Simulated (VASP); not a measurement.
Level of theory: PBEsol GGA, VASP's PBE PAW potentials (set 64) (plane waves; VASP).

The input files of a VASP run:

**INCAR**
```
# general
SYSTEM  = K2O
PREC    = Accurate
ENCUT   = 520   # plane-wave cut-off (eV)
LREAL   = F   # projection in real space or not
LASPH   = T   # aspherical one-centre terms
NBANDS  = 48

# electronic loop
EDIFF   = 1E-7
NELM    = 100   # most electronic steps
ALGO    = Normal   # blocked Davidson

# smearing
ISMEAR  = 0   # Gaussian
SIGMA   = 0.01

# functional
GGA     = PS

# output
LWAVE   = F
LCHARG  = F
NEDOS   = 1001   # DOS grid

# other
LOPTICS = T
CSHIFT  = 0.1
```

**KPOINTS**
```
Automatic mesh
0
G
 11 11 11
0 0 0
```

File POSCAR:
```
K2O
1
    0.0000000000     3.1743329966     3.1743329966
    3.1743329966     0.0000000000     3.1743329966
    3.1743329966     3.1743329966     0.0000000000
K O
2 1
Direct
  0.2500000000   0.2500000000   0.2500000000
  0.7500000000   0.7500000000   0.7500000000
  0.0000000000   0.0000000000   0.0000000000
```

POTCAR, in this order: K_sv O (PBE.64 set). Program: vasp_std.

The dielectric response may not be converged in the k-mesh; for small gaps it tends to come out too large.

**Question.** Predict the energy per atom (σ→0).

**Answer.** 
The energy per atom (σ→0) is -3554 meV/atom.

File OSZICAR:
```
...
DAV:  11    -0.106606339360E+02   -0.52896E-03   -0.15869E-03  6328   0.118E-01    0.113E-01
DAV:  12    -0.106607741748E+02   -0.14024E-03   -0.60184E-04  6712   0.778E-02    0.556E-02
DAV:  13    -0.106607603799E+02    0.13795E-04   -0.43273E-04  7328   0.473E-02    0.412E-02
DAV:  14    -0.106607374221E+02    0.22958E-04   -0.78159E-05  6176   0.230E-02    0.247E-03
DAV:  15    -0.106607380166E+02   -0.59449E-06   -0.41803E-06  6856   0.661E-03    0.314E-03
DAV:  16    -0.106607381030E+02   -0.86353E-07   -0.12827E-07  5872   0.981E-04
   1 F= -.10660738E+02 E0= -.10660738E+02  d E =-.168201E-29
 imaginary and real dielectric function
```

The compound is K2O in the antifluorite structure. It was relaxed first.
